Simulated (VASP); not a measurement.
Method: r2SCAN meta-GGA, VASP's PBE PAW potentials (set 64) (plane waves; VASP 6.6.1).

VASP input:

### KPOINTS_OPT
```
k-points along high-symmetry lines
6
Line-mode
Reciprocal
  0.000000   0.000000   0.000000 ! GAMMA
 -0.346261   0.346261   0.000000 ! C

 -0.653739  -0.346261   0.000000 ! C_2
 -0.500000  -0.500000   0.000000 ! Y_2

 -0.500000  -0.500000   0.000000 ! Y_2
  0.000000   0.000000   0.000000 ! GAMMA

  0.000000   0.000000   0.000000 ! GAMMA
 -0.500000  -0.500000   0.500000 ! M_2

 -0.500000  -0.500000   0.500000 ! M_2
 -0.693593  -0.306407   0.500000 ! D

 -0.306407   0.306407   0.500000 ! D_2
  0.000000   0.000000   0.500000 ! A

  0.000000   0.000000   0.500000 ! A
  0.000000   0.000000   0.000000 ! GAMMA

 -0.500000   0.000000   0.500000 ! L_2
  0.000000   0.000000   0.000000 ! GAMMA

  0.000000   0.000000   0.000000 ! GAMMA
 -0.500000   0.000000   0.000000 ! V_2
```

**KPOINTS**
```
kpoints
0
gamma
 14 14 9
```

POSCAR:
```
C
1
    2.1285582911    -1.2289496762    -0.0000634548
    2.1285582911     1.2289496762    -0.0000634548
   -1.3799762263     0.0000000000     3.5030335588
C
2
Direct
  0.8333553371   0.8333553371   0.0000518714
  0.1666446629   0.1666446629   0.9999481286
```

### INCAR
```
# general
SYSTEM   =  C
PREC     =  Accurate
ENCUT    =  520
LREAL    =  .False.
LASPH    =  .True.

# electronic loop
EDIFF    =  1E-7
NELM     =  100
ALGO     =  Normal
LMIXTAU  =  .True.

# smearing
ISMEAR   =  -5

# functional
METAGGA  =  R2SCAN

# ions
ISIF     =  2

# output
LWAVE    =  .False.
LCHARG   =  .False.
LORBIT   =  11
NEDOS    =  601
```

POTCAR, in this order: C (PBE.64 set). Program: vasp_std.

The cell is graphite with a monoclinic stacking of its sheets, a semimetal. Neither the k-mesh nor the band path hits the points where its bands meet, so a small gap read from them is an artefact of sampling.

Q: What does the run give for the energy per atom (σ→0)?

A: 
```json
{
  "energy per atom (σ→0)": "-958.9 kJ/mol of atoms"
}
```

OSZICAR:
```
...
DAV:  12    -0.198763732982E+02   -0.74967E-02   -0.13189E-03  7664   0.452E-01    0.239E-02
DAV:  13    -0.198768992259E+02   -0.52593E-03   -0.44296E-04  7888   0.269E-01    0.218E-02
DAV:  14    -0.198769043447E+02   -0.51188E-05   -0.98128E-06 11680   0.400E-02    0.193E-02
DAV:  15    -0.198769938331E+02   -0.89488E-04   -0.11446E-05  7760   0.453E-02    0.564E-03
DAV:  16    -0.198770154400E+02   -0.21607E-04   -0.75805E-06  7720   0.342E-02    0.168E-03
DAV:  17    -0.198770154291E+02    0.10859E-07   -0.15513E-07 10248   0.500E-03
   1 F= -.19877015E+02 E0= -.19877015E+02  d E =0.000000E+00
       N       E                     dE             ncg
```

The structure comes from a computed database's C entry (C2/m); how it stands against other phases isn't given here. It was relaxed first.
